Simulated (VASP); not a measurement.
Computed with PBE GGA, VASP's PBE PAW potentials (set 64) (plane waves; VASP).

The input files of a VASP run:

### KPOINTS
```
Automatic mesh
0
G
1 1 1
0 0 0
```

POSCAR:
```
Zn36O35P
1
    4.9323206973    -8.5430314063     0.0000000000
    4.9323206973     8.5430314063     0.0000000000
    0.0000000000     0.0000000000    10.5847754337
Zn O P
36 35 1
Direct
  0.2222220000   0.1111110000   0.2500000000
  0.1111110000   0.2222220000   0.0000000000
  0.2222220000   0.1111110000   0.7500000000
  0.1111110000   0.2222220000   0.5000000000
  0.2222220000   0.4444440000   0.2500000000
  0.1111110000   0.5555560000   0.0000000000
  0.2222220000   0.4444440000   0.7500000000
  0.1111110000   0.5555560000   0.5000000000
  0.2222220000   0.7777780000   0.2500000000
  0.1111110000   0.8888890000   0.0000000000
  0.2222220000   0.7777780000   0.7500000000
  0.1111110000   0.8888890000   0.5000000000
  0.5555560000   0.1111110000   0.2500000000
  0.4444440000   0.2222220000   0.0000000000
  0.5555560000   0.1111110000   0.7500000000
  0.4399390000   0.2204020000   0.5044640000
  0.5571130000   0.4459570000   0.2461390000
  0.4444440000   0.5555560000   0.0000000000
  0.5555560000   0.4444440000   0.7500000000
  0.4409530000   0.5487960000   0.4999970000
  0.5555560000   0.7777780000   0.2500000000
  0.4444440000   0.8888890000   0.0000000000
  0.5555560000   0.7777780000   0.7500000000
  0.4444440000   0.8888890000   0.5000000000
  0.8888890000   0.1111110000   0.2500000000
  0.7777780000   0.2222220000   0.0000000000
  0.8888890000   0.1111110000   0.7500000000
  0.7777780000   0.2222220000   0.5000000000
  0.8888890000   0.4444440000   0.2500000000
  0.7777780000   0.5555560000   0.0000000000
  0.8888890000   0.4444440000   0.7500000000
  0.7833130000   0.5577550000   0.5017250000
  0.8888890000   0.7777780000   0.2500000000
  0.7777780000   0.8888890000   0.0000000000
  0.8888890000   0.7777780000   0.7500000000
  0.7777780000   0.8888890000   0.5000000000
  0.2222220000   0.1111110000   0.4410000000
  0.1111110000   0.2222220000   0.1910000000
  0.2222220000   0.1111110000   0.9410000000
  0.1111110000   0.2222220000   0.6910000000
  0.2222220000   0.4444440000   0.4410000000
  0.1111110000   0.5555560000   0.1910000000
  0.2222220000   0.4444440000   0.9410000000
  0.1111110000   0.5555560000   0.6910000000
  0.2222220000   0.7777780000   0.4410000000
  0.1111110000   0.8888890000   0.1910000000
  0.2222220000   0.7777780000   0.9410000000
  0.1111110000   0.8888890000   0.6910000000
  0.5555560000   0.1111110000   0.4410000000
  0.4444440000   0.2222220000   0.1910000000
  0.5555560000   0.1111110000   0.9410000000
  0.4444440000   0.2222220000   0.6910000000
  0.4444440000   0.5555560000   0.1910000000
  0.5555560000   0.4444440000   0.9410000000
  0.4444440000   0.5555560000   0.6910000000
  0.5555560000   0.7777780000   0.4410000000
  0.4444440000   0.8888890000   0.1910000000
  0.5555560000   0.7777780000   0.9410000000
  0.4444440000   0.8888890000   0.6910000000
  0.8888890000   0.1111110000   0.4410000000
  0.7777780000   0.2222220000   0.1910000000
  0.8888890000   0.1111110000   0.9410000000
  0.7777780000   0.2222220000   0.6910000000
  0.8888890000   0.4444440000   0.4410000000
  0.7777780000   0.5555560000   0.1910000000
  0.8888890000   0.4444440000   0.9410000000
  0.7777780000   0.5555560000   0.6910000000
  0.8888890000   0.7777780000   0.4410000000
  0.7777780000   0.8888890000   0.1910000000
  0.8888890000   0.7777780000   0.9410000000
  0.7777780000   0.8888890000   0.6910000000
  0.5579820000   0.4449110000   0.4448910000
```

### INCAR
```
ALGO = Fast
EDIFF = 1E-5
EDIFFG = -0.03
ENCUT = 400
GGA = PE
IBRION = 2
ISIF = 2
ISMEAR = 0
ISPIN = 2
ISYM = 0
LASPH = T
LCHARG = F
LMAXMIX = 4
LORBIT = 10
LREAL = Auto
LWAVE = T
MAGMOM = 72*0.0139
NELECT = 645.0
NELM = 100
NELMIN = 4
NSW = 60
NUPDOWN = 1
PREC = Normal
SIGMA = 0.05
SYSTEM = Zn36O35P
```

POTCAR, in this order: Zn O P (PBE.64 set). Program: vasp_gam.

The run wrote:

### OSZICAR
```
...
   7 F= -.31825152E+03 E0= -.31824441E+03  d E =-.402288E-01  mag=     1.0000
       N       E                     dE             d eps       ncg     rms          rms(c)
DAV:   1    -0.318239820412E+03    0.11698E-01   -0.86889E+00  1600   0.557E+00    0.555E-01
RMM:   2    -0.318257733919E+03   -0.17914E-01   -0.19119E-01  1552   0.877E-01    0.399E-01
RMM:   3    -0.318258986213E+03   -0.12523E-02   -0.24189E-02  1552   0.322E-01    0.205E-01
RMM:   4    -0.318258871878E+03    0.11433E-03   -0.28149E-03  1578   0.112E-01    0.165E-01
RMM:   5    -0.318258765831E+03    0.10605E-03   -0.72064E-04  1550   0.587E-02    0.665E-02
RMM:   6    -0.318258781640E+03   -0.15808E-04   -0.23322E-04  1489   0.283E-02    0.379E-02
RMM:   7    -0.318258785347E+03   -0.37075E-05   -0.47448E-05  1125   0.130E-02
   8 F= -.31825879E+03 E0= -.31825085E+03  d E =-.474913E-01  mag=     1.0000
       N       E                     dE             d eps       ncg     rms          rms(c)
DAV:   1    -0.318257468223E+03    0.13134E-02   -0.10761E+01  1624   0.620E+00    0.559E-01
RMM:   2    -0.318275557436E+03   -0.18089E-01   -0.19706E-01  1552   0.911E-01    0.379E-01
RMM:   3    -0.318276605057E+03   -0.10476E-02   -0.24197E-02  1552   0.334E-01    0.201E-01
RMM:   4    -0.318276465056E+03    0.14000E-03   -0.29946E-03  1564   0.118E-01    0.149E-01
RMM:   5    -0.318276345686E+03    0.11937E-03   -0.76371E-04  1553   0.611E-02    0.561E-02
RMM:   6    -0.318276364642E+03   -0.18956E-04   -0.23409E-04  1517   0.283E-02    0.299E-02
RMM:   7    -0.318276365868E+03   -0.12263E-05   -0.42934E-05  1088   0.127E-02
   9 F= -.31827637E+03 E0= -.31826623E+03  d E =-.175805E-01  mag=     1.0000
       N       E                     dE             d eps       ncg     rms          rms(c)
DAV:   1    -0.318271410995E+03    0.49536E-02   -0.46733E+00  1688   0.409E+00    0.374E-01
RMM:   2    -0.318279303293E+03   -0.78923E-02   -0.85935E-02  1552   0.601E-01    0.253E-01
RMM:   3    -0.318279771064E+03   -0.46777E-03   -0.10558E-02  1552   0.221E-01    0.133E-01
RMM:   4    -0.318279713737E+03    0.57327E-04   -0.12991E-03  1563   0.778E-02    0.987E-02
RMM:   5    -0.318279663970E+03    0.49767E-04   -0.32850E-04  1549   0.401E-02    0.364E-02
RMM:   6    -0.318279672907E+03   -0.89362E-05   -0.10055E-04  1422   0.186E-02    0.194E-02
RMM:   7    -0.318279673136E+03   -0.22957E-06   -0.18077E-05   968   0.841E-03
  10 F= -.31827967E+03 E0= -.31826807E+03  d E =-.208878E-01  mag=     1.0000
       N       E                     dE             d eps       ncg     rms          rms(c)
DAV:   1    -0.318277438208E+03    0.22347E-02   -0.57644E+00  1608   0.453E+00    0.388E-01
RMM:   2    -0.318287728420E+03   -0.10290E-01   -0.11018E-01  1552   0.658E-01    0.222E-01
RMM:   3    -0.318288392099E+03   -0.66368E-03   -0.13732E-02  1552   0.244E-01    0.123E-01
RMM:   4    -0.318288366649E+03    0.25450E-04   -0.16191E-03  1570   0.879E-02    0.947E-02
RMM:   5    -0.318288300095E+03    0.66554E-04   -0.41112E-04  1543   0.455E-02    0.338E-02
RMM:   6    -0.318288312123E+03   -0.12028E-04   -0.14121E-04  1455   0.215E-02    0.208E-02
RMM:   7    -0.318288310885E+03    0.12385E-05   -0.23748E-05  1005   0.938E-03
  11 F= -.31828831E+03 E0= -.31827579E+03  d E =-.863775E-02  mag=     1.0000
       N       E                     dE             d eps       ncg     rms          rms(c)
DAV:   1    -0.318281066140E+03    0.72460E-02   -0.52975E+00  1584   0.434E+00    0.373E-01
RMM:   2    -0.318290585639E+03   -0.95195E-02   -0.10188E-01  1552   0.633E-01    0.216E-01
RMM:   3    -0.318291202295E+03   -0.61666E-03   -0.12694E-02  1552   0.234E-01    0.119E-01
RMM:   4    -0.318291178008E+03    0.24287E-04   -0.14921E-03  1568   0.843E-02    0.917E-02
RMM:   5    -0.318291118216E+03    0.59791E-04   -0.38288E-04  1539   0.439E-02    0.332E-02
RMM:   6    -0.318291130302E+03   -0.12086E-04   -0.13385E-04  1447   0.208E-02    0.205E-02
RMM:   7    -0.318291129152E+03    0.11500E-05   -0.23647E-05   995   0.913E-03
  12 F= -.31829113E+03 E0= -.31827773E+03  d E =-.114560E-01  mag=     1.0000
       N       E                     dE             d eps       ncg     rms          rms(c)
DAV:   1    -0.318287690601E+03    0.34397E-02   -0.75028E+00  1616   0.517E+00    0.366E-01
RMM:   2    -0.318297362399E+03   -0.96718E-02   -0.10334E-01  1552   0.664E-01    0.215E-01
RMM:   3    -0.318297940870E+03   -0.57847E-03   -0.12677E-02  1552   0.244E-01    0.127E-01
RMM:   4    -0.318297906809E+03    0.34061E-04   -0.15375E-03  1561   0.903E-02    0.932E-02
RMM:   5    -0.318297852222E+03    0.54587E-04   -0.40407E-04  1545   0.454E-02    0.329E-02
RMM:   6    -0.318297865586E+03   -0.13364E-04   -0.13537E-04  1457   0.215E-02    0.211E-02
RMM:   7    -0.318297864065E+03    0.15209E-05   -0.22678E-05   990   0.951E-03
  13 F= -.31829786E+03 E0= -.31828333E+03  d E =-.673491E-02  mag=     1.0000
       N       E                     dE             d eps       ncg     rms          rms(c)
DAV:   1    -0.318293381326E+03    0.44843E-02   -0.45864E+00  1696   0.404E+00    0.288E-01
RMM:   2    -0.318299307396E+03   -0.59261E-02   -0.63278E-02  1552   0.520E-01    0.169E-01
RMM:   3    -0.318299658487E+03   -0.35109E-03   -0.77296E-03  1552   0.191E-01    0.998E-02
RMM:   4    -0.318299638523E+03    0.19965E-04   -0.94808E-04  1562   0.708E-02    0.729E-02
RMM:   5    -0.318299606426E+03    0.32097E-04   -0.24668E-04  1525   0.355E-02    0.260E-02
RMM:   6    -0.318299614653E+03   -0.82279E-05   -0.83447E-05  1386   0.167E-02
  14 F= -.31829961E+03 E0= -.31828426E+03  d E =-.848550E-02  mag=     1.0000
       N       E                     dE             d eps       ncg     rms          rms(c)
DAV:   1    -0.318295133501E+03    0.44729E-02   -0.32057E+00  1608   0.341E+00    0.313E-01
RMM:   2    -0.318301232679E+03   -0.60992E-02   -0.64958E-02  1552   0.527E-01    0.202E-01
RMM:   3    -0.318301647160E+03   -0.41448E-03   -0.83682E-03  1553   0.198E-01    0.107E-01
RMM:   4    -0.318301632742E+03    0.14418E-04   -0.11141E-03  1571   0.747E-02    0.833E-02
RMM:   5    -0.318301595246E+03    0.37496E-04   -0.25912E-04  1535   0.383E-02    0.342E-02
RMM:   6    -0.318301601392E+03   -0.61457E-05   -0.92966E-05  1429   0.173E-02
  15 F= -.31830160E+03 E0= -.31828579E+03  d E =-.198674E-02  mag=     1.0000
       N       E                     dE             d eps       ncg     rms          rms(c)
DAV:   1    -0.318301603999E+03   -0.87528E-05   -0.49162E-03  1752   0.134E-01    0.108E-02
RMM:   2    -0.318301611145E+03   -0.71465E-05   -0.83536E-05  1416   0.196E-02    0.680E-03
RMM:   3    -0.318301611243E+03   -0.97905E-07   -0.10158E-05   923   0.706E-03    0.474E-03
RMM:   4    -0.318301611034E+03    0.20895E-06   -0.13231E-06   874   0.290E-03
  16 F= -.31830161E+03 E0= -.31828581E+03  d E =-.199638E-02  mag=     1.0000
       N       E                     dE             d eps       ncg     rms          rms(c)
DAV:   1    -0.318300767350E+03    0.84389E-03   -0.81980E-01  1576   0.172E+00    0.145E-01
RMM:   2    -0.318302143627E+03   -0.13763E-02   -0.14714E-02  1556   0.251E-01    0.976E-02
RMM:   3    -0.318302242171E+03   -0.98544E-04   -0.18957E-03  1553   0.936E-02    0.511E-02
RMM:   4    -0.318302238733E+03    0.34384E-05   -0.22700E-04  1514   0.351E-02    0.429E-02
RMM:   5    -0.318302229071E+03    0.96611E-05   -0.53648E-05  1282   0.172E-02
  17 F= -.31830223E+03 E0= -.31828635E+03  d E =-.618037E-03  mag=     1.0000
       N       E                     dE             d eps       ncg     rms          rms(c)
DAV:   1    -0.318301811377E+03    0.42736E-03   -0.21186E-01  1616   0.872E-01    0.797E-02
RMM:   2    -0.318302154487E+03   -0.34311E-03   -0.36994E-03  1555   0.126E-01    0.552E-02
RMM:   3    -0.318302180806E+03   -0.26319E-04   -0.48882E-04  1537   0.472E-02    0.262E-02
RMM:   4    -0.318302180896E+03   -0.89698E-07   -0.60306E-05  1350   0.179E-02
  18 F= -.31830218E+03 E0= -.31828627E+03  d E =-.569861E-03  mag=     1.0000
```

OUTCAR:
```
------------------------ aborting loop because EDIFF is reached ----------------------------------------
  FORCE on cell =-STRESS in cart. coord.  units (eV):
  Direction    XX          YY          ZZ          XY          YZ          ZX
  --------------------------------------------------------------------------------------
  Total      -27.6854266    -27.1493523    -27.4408296     -0.0091234      0.0277207     -0.0021270
  in kB      -49.7263804    -48.7635262    -49.2870547     -0.0163867      0.0497897     -0.0038204
  external PRESSURE =     -49.2589871 kB  Pullay stress =       0.0000000 kB
  volume of cell :      892.02
      direct lattice vectors                 reciprocal lattice vectors
     4.932320697 -8.543031406  0.000000000     0.101372159 -0.058527234  0.000000000
     4.932320697  8.543031406  0.000000000     0.101372159  0.058527234  0.000000000
     0.000000000  0.000000000 10.584775434     0.000000000  0.000000000  0.094475316
  FREE ENERGIE OF THE ION-ELECTRON SYSTEM (eV)
  ---------------------------------------------------
  free  energy   TOTEN  =      -318.3021808956 eV

  energy  without entropy=     -318.2703594772  energy(sigma->0) =     -318.28627019

 total charge

# of ion       s       p       d       tot
------------------------------------------
    1        0.434   0.449   9.886  10.769
    2        0.437   0.454   9.888  10.779
    3        0.441   0.461   9.887  10.789
    4        0.433   0.447   9.885  10.765
    5        0.434   0.449   9.886  10.769
    6        0.438   0.456   9.888  10.781
    7        0.441   0.461   9.887  10.790
    8        0.448   0.470   9.881  10.799
    9        0.438   0.457   9.888  10.783
   10        0.438   0.455   9.888  10.781
   11        0.435   0.448   9.886  10.769
   12        0.448   0.470   9.881  10.799
   13        0.434   0.449   9.886  10.769
   14        0.441   0.463   9.889  10.793
   15        0.441   0.461   9.887  10.789
   16        0.505   0.514   9.840  10.859
   17        0.497   0.515   9.843  10.856
   18        0.441   0.463   9.889  10.793
   19        0.427   0.433   9.882  10.742
   20        0.505   0.515   9.840  10.861
   21        0.434   0.449   9.886  10.769
   22        0.438   0.455   9.887  10.780
   23        0.441   0.461   9.887  10.790
   24        0.448   0.470   9.881  10.799
   25        0.437   0.454   9.889  10.779
   26        0.437   0.454   9.887  10.778
   27        0.437   0.450   9.887  10.774
   28        0.433   0.447   9.885  10.765
   29        0.434   0.449   9.886  10.768
   30        0.441   0.463   9.889  10.793
   31        0.441   0.461   9.887  10.790
   32        0.505   0.514   9.840  10.859
   33        0.434   0.449   9.886  10.769
   34        0.437   0.454   9.887  10.778
   35        0.441   0.461   9.887  10.790
   36        0.433   0.448   9.886  10.766
   37        1.576   3.441   0.000   5.017
   38        1.570   3.458   0.000   5.027
   39        1.571   3.460   0.000   5.031
   40        1.570   3.457   0.000   5.027
   41        1.576   3.441   0.000   5.017
   42        1.570   3.458   0.000   5.029
   43        1.571   3.460   0.000   5.030
   44        1.571   3.454   0.000   5.026
   45        1.572   3.455   0.000   5.026
   46        1.570   3.458   0.000   5.028
   47        1.570   3.456   0.000   5.026
   48        1.571   3.455   0.000   5.026
   49        1.576   3.440   0.000   5.016
   50        1.574   3.452   0.000   5.025
   51        1.571   3.460   0.000   5.031
   52        1.575   3.448   0.000   5.023
   53        1.574   3.452   0.000   5.025
   54        1.571   3.453   0.000   5.024
   55        1.575   3.448   0.000   5.023
   56        1.576   3.441   0.000   5.017
   57        1.570   3.458   0.000   5.028
   58        1.571   3.460   0.000   5.031
   59        1.571   3.454   0.000   5.026
   60        1.570   3.459   0.000   5.029
   61        1.570   3.458   0.000   5.027
   62        1.570   3.455   0.000   5.025
   63        1.570   3.457   0.000   5.028
   64        1.576   3.441   0.000   5.016
   65        1.574   3.452   0.000   5.026
   66        1.571   3.460   0.000   5.031
   67        1.575   3.448   0.000   5.023
   68        1.576   3.440   0.000   5.016
   69        1.570   3.458   0.000   5.027
   70        1.571   3.460   0.000   5.031
   71        1.570   3.457   0.000   5.027
   72        1.060   1.447   0.000   2.507
--------------------------------------------------
tot         72.112 138.938 355.725 566.776

 magnetization (x)

# of ion       s       p       d       tot
------------------------------------------
    1       -0.000  -0.000  -0.002  -0.002
    2        0.001   0.000  -0.005  -0.004
    3        0.000   0.000  -0.004  -0.003
    4       -0.001  -0.001   0.001  -0.001
    5       -0.000  -0.000  -0.002  -0.002
    6        0.000   0.000  -0.005  -0.004
    7        0.000   0.000  -0.004  -0.003
    8       -0.002   0.003   0.015   0.016
    9        0.000  -0.000  -0.003  -0.003
...
```
(Selected blocks of OUTCAR.)

File CONTCAR:
```
Zn36O35P
   1.00000000000000
     4.9323206972999998   -8.5430314063000008    0.0000000000000000
     4.9323206972999998    8.5430314063000008    0.0000000000000000
     0.0000000000000000    0.0000000000000000   10.5847754337000008
  Zn              O               P
    36    35     1
Direct
     0.2231238832189462    0.1112739922187042    0.2481029679089139
     0.1096484505572638    0.2214714180289726    0.0031846695963126
     0.2163703035587655    0.1089311844000009    0.7542517526255795
     0.1095765023912058    0.2212991753564802    0.5007546705363192
     0.2232045147446579    0.4452346329503665    0.2480198568475413
     0.1115985241511074    0.5563715431482724    0.0024844624917995
     0.2166445812423977    0.4407624557871294    0.7540878935808158
     0.1120423375704372    0.5567272382358240    0.5018811471246521
     0.2222331050593538    0.7776892005712616    0.2503495678881523
     0.1116901625551065    0.8884796238315725    0.0026576611568463
     0.2221289101438321    0.7777467875898665    0.7525349432547215
     0.1120083725229119    0.8882466717521449    0.5019511001347829
     0.5545610789791026    0.1111555726432496    0.2480866806686870
     0.4431091889772348    0.2195787484114047    0.9923533340523978
     0.5589771048949234    0.1087806637515406    0.7542541750966850
     0.4293559070553366    0.1920145429680860    0.5142689456002534
     0.5557379973269291    0.4444506488719945    0.2206739310210034
     0.4431824147961277    0.5568433887628098    0.9922376686371032
     0.5557753734223043    0.4442686976662939    0.7483936097014801
     0.4295315818062256    0.5704072935670165    0.5141237207446547
     0.5546961737697843    0.7766872188170352    0.2480113984007969
     0.4436517381642650    0.8884716575566460    0.0025470396635269
     0.5588914638075133    0.7831030577959713    0.7541225504728171
     0.4430715806315565    0.8879290241711507    0.5019600356492115
     0.8886751962194547    0.1109988550963025    0.2509788912788986
     0.7784044079717111    0.2216040784813108    0.0032721351127442
     0.8885542955266534    0.1109653416862887    0.7515235413456616
     0.7783537908890727    0.2214162390231014    0.5006923570610480
     0.8889933091814838    0.4454801390999448    0.2480514360994394
     0.7806504355579581    0.5570036503798858    0.9922364504173030
     0.8912184142053426    0.4408037965277776    0.7541718461130346
     0.8083136866505654    0.5706288952058630    0.5143261523696248
     0.8888668125362158    0.7768331831593630    0.2480805058738493
     0.7784594568651324    0.8901918827476997    0.0031143041606505
     0.8911876982137821    0.7835840991571693    0.7542207282672286
     0.7785073087565735    0.8901420994975910    0.5007179975943188
     0.2198429294824917    0.1081213600298504    0.4396452324622016
     0.1112513172907848    0.2222991014026627    0.1925593560594012
     0.2194001618297308    0.1098978627221333    0.9413799953110964
     0.1105876663835837    0.2219350805584541    0.6892075778455632
     0.2199538169177419    0.4448163550753818    0.4396700295586374
     0.1114882521555645    0.5560151346337379    0.1916231172694258
     0.2194300818351693    0.4427056183536192    0.9411965085858639
     0.1113224281212215    0.5557339570717611    0.6897872173622992
     0.2223095369833314    0.7776993258395019    0.4407897601393102
     0.1114336786876577    0.8887356766892551    0.1918178421590936
     0.2222155160676734    0.7776880564470400    0.9410689804952023
     0.1112690797192614    0.8887797474453644    0.6897272445263823
     0.5548417005167785    0.1079121052515724    0.4396893134941035
     0.4421742160662310    0.2178838065156602    0.1815505069704444
     0.5570856087625951    0.1099939844180982    0.9413471608761671
     0.4415996555760198    0.2167082726552186    0.6977393848949782
     0.4423149219543085    0.5575520794519798    0.1814438976822077
     0.5556680316118611    0.4444541135335894    0.9381222929767077
     0.4417903818396952    0.5580306114370226    0.6975830619135692
     0.5550516254946860    0.7800014318267612    0.4396802097937719
     0.4440564264959624    0.8886336699485394    0.1917276009577366
     0.5571454394912844    0.7804301462591473    0.9412132655918902
     0.4441543010425264    0.8885910904762779    0.6897480416048453
     0.8887366195381917    0.1109362973402725    0.4404102674251986
     0.7774705403471821    0.2224244700224025    0.1926459583433896
     0.8888192047736219    0.1111147520398307    0.9404421185600261
     0.7777515978357461    0.2220406085155634    0.6891438526296294
     0.8920565464695320    0.4449606315574059    0.4396524837527835
     0.7822853518095174    0.5578582646636837    0.1814174356692561
     0.8901800205060256    0.4429108753981418    0.9412608707218059
     0.7834069680010618    0.5583692839900791    0.6978051655724102
     0.8919892237538193    0.7802521836737342    0.4396909779967412
     0.7775201752134704    0.8884432161300899    0.1925339438942197
     0.8902785224357588    0.7806283680523616    0.9412948501007746
     0.7777722224834331    0.8889881643375981    0.6891433479354334
     0.5558721685852538    0.4444765973201149    0.4357770003186618
```

At this cut-off the stress carries a Pulay error, which pulls relaxed volumes low. The cell is charged, with a uniform compensating background. The supercell is sampled at Γ alone, which is coarse: total energies, pressure and levels can be off, energies of defects by several tenths of an eV.

The cell is a supercell with a defect, built from ZnO (wurtzite): P_O, charge +2.
